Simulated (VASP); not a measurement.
```yaml
crystal:
  lattice:
    - [1.90394, -5.03124, 0.00000]
    - [1.90394, 5.03124, 0.00000]
    - [0.00000, 0.00000, 3.75214]
  atoms:
    - { symbol: P, position: [0.56400, 0.43600, 0.25000] }
    - { symbol: P, position: [0.43600, 0.56400, 0.75000] }
    - { symbol: Cu, position: [0.85475, 0.14525, 0.25000] }
    - { symbol: Cu, position: [0.14525, 0.85475, 0.75000] }
```

The base run (VASP): PBE GGA, plane waves, VASP's PBE PAW potentials (set 64). Run with 400 eV cut-off, 6×6×5 Γ-centred mesh, Gaussian smearing of 0.050 eV, potentials P Cu.

One setting is varied; ΔE counts from the most expensive setting. The base run took about 30 core-seconds. The timings are rough (shared machines, no repeats); factors under 2 mean little.

The pressure holds a Pulay error that falls with the cut-off, as the column shows.

```
setting      cost over the base run  electronic steps  ΔE (meV/atom)  pressure (GPa)
-----------  ----------------------  ----------------  -------------  --------------
ENCUT = 200    within a factor of 2                16          837.3         -105.38
ENCUT = 250    within a factor of 2                16           37.5          -21.83
base run                  reference                16           -0.3           -9.65
ENCUT = 350    within a factor of 2                16           -1.6           -9.40
ENCUT = 700           about 2 times                16            0.0           -9.36
ENCUT = 600           about 3 times                16            0.0           -9.35
ENCUT = 650           about 3 times                16            0.0           -9.37
ENCUT = 750           about 3 times                16            0.0           -9.35
```

Left out are runs that failed, have no time on record or changed the cell.

The structure was generated: CuP was put into the CrB type (Cmcm), which need not be its known phase. The cell was not relaxed at this level.
